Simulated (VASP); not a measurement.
A convergence study with VASP on Te (trig): one setting is varied, all else stays as given below, so the limit is that of these other settings. Each run relaxes cell and ions from the cell shown. The basis is that of the starting cell, so low cut-offs carry a Pulay error.

```
CELL_PARAMETERS angstrom
      2.23000    -3.86247     0.00000
      2.23000     3.86247     0.00000
      0.00000     0.00000     5.93000
ATOMIC_POSITIONS crystal
  Te 0.00000 0.26300 0.66667
  Te 0.73700 0.73700 0.00000
  Te 0.26300 0.00000 0.33333
```

Calculation: PBE GGA, VASP's PBE PAW potentials (set 64) (plane waves; VASP). The tightest run used: 700 eV cut-off, 5×5×3 Γ-centred mesh, Gaussian smearing of 0.050 eV, potentials Te.

### Question
The settings run are ENCUT = 150; ENCUT = 200; ENCUT = 250; ENCUT = 300; ENCUT = 350; ENCUT = 400; ENCUT = 450; ENCUT = 500; ENCUT = 600; ENCUT = 650; ENCUT = 700. From which on does the relaxed volume stay within 0.1 Å³/atom of the tightest run?

### Answer
From ENCUT = 250 on: it is off by 0.100 there and by no more than 0.1 in any finer run, while ENCUT = 200 is off by 0.286.
```tsv
setting	relaxed volume (Å³/atom)	E (eV/atom)	plane waves	difference judged (Å³/atom)
ENCUT = 150	34.481	-3.1382	449	0.657
ENCUT = 200	34.852	-3.1397	685	0.286
ENCUT = 250	35.038	-3.1421	930	0.100
ENCUT = 300	35.128	-3.1426	1229	0.010
ENCUT = 350	35.108	-3.1425	1523	0.030
ENCUT = 400	35.117	-3.1425	1876	0.021
ENCUT = 450	35.130	-3.1426	2230	0.008
ENCUT = 500	35.135	-3.1427	2600	0.003
ENCUT = 600	35.133	-3.1427	3420	0.005
ENCUT = 650	35.136	-3.1427	3913	0.002
ENCUT = 700	35.138	-3.1427	4346	0.000
```

The compound is Te in the trig structure.
